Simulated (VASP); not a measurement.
A run of VASP 6.6.1:

Contents of INCAR:

```
ALGO     = Normal         # electronic algorithm
EDIFF    = 1E-7           # SCF threshold, eV
ENCUT    = 520            # plane-wave cutoff, eV
GGA      = PE             # functional
ISIF     = 2              # what is computed and relaxed
ISMEAR   = -1             # smearing method
IVDW     = 12             # dispersion correction
LASPH    = True           # aspherical terms in the spheres
LCHARG   = False          # write CHGCAR
LREAL    = Auto         
LWAVE    = False          # write WAVECAR
NBANDS   = 37             # bands
NELM     = 80             # most SCF steps
PREC     = Accurate       # precision mode
SIGMA    = 0.02           # smearing width, eV
```

The input KPOINTS:

```
k-points
0
Gamma
  1 1 1
```

File POSCAR:

```
MgH8Cl2O4
1.0
    5.7082670000      0.0000000000      0.0000000000
    0.0000000000      5.7082670000      0.0000000000
    0.0000000000      0.0000000000      5.7082670000
O H Mg Cl
4 8 1 2
Direct
    0.4438650119      0.9668608704      0.8292534319
    0.7784148849      1.0102365569      0.4471935178
    0.3081495662      0.1934387442      0.3300826678
    0.9977984562      0.1819466398     -0.0348091636
    0.3014575177      0.9129916313      0.7298186998
    0.5046190026      0.8170605895      0.8862059185
    0.8905855315      0.8780773569      0.4944933375
    0.6425242547      1.0089752284      0.5595743857
    0.3066780163      0.1122757572      0.1803524607
    0.4250501947      0.3313439963      0.3397878901
    0.9166004323      0.2911391496     -0.1385359164
    0.9010090103      0.0531159457     -0.0373318207
    0.9725894041      0.3121788101      0.3204124825
    0.1205269480      0.6155108021      0.5617992291
    0.7042767971      0.5939631065      0.1707348307
```

Potentials or basis: VASP PAW PBE potentials, release 64 (O, H, Mg, Cl).

Run with:

```bash
$ cat potpaw_PBE.64/O/POTCAR potpaw_PBE.64/H/POTCAR potpaw_PBE.64/Mg/POTCAR potpaw_PBE.64/Cl/POTCAR > POTCAR
$ mpirun -np 1 vasp_gam > vasp.out
```

Hardware: 1 thread of Intel(R) Xeon(R) Platinum 8488C (Sapphire Rapids), on a shared host.

Estimate the wall time of this run.

Run time: 16 s on 1 thread of Intel(R) Xeon(R) Platinum 8488C (Sapphire Rapids), on a shared host, peak memory 0.25 GiB. Counts: scf iterations 16, k points 1.
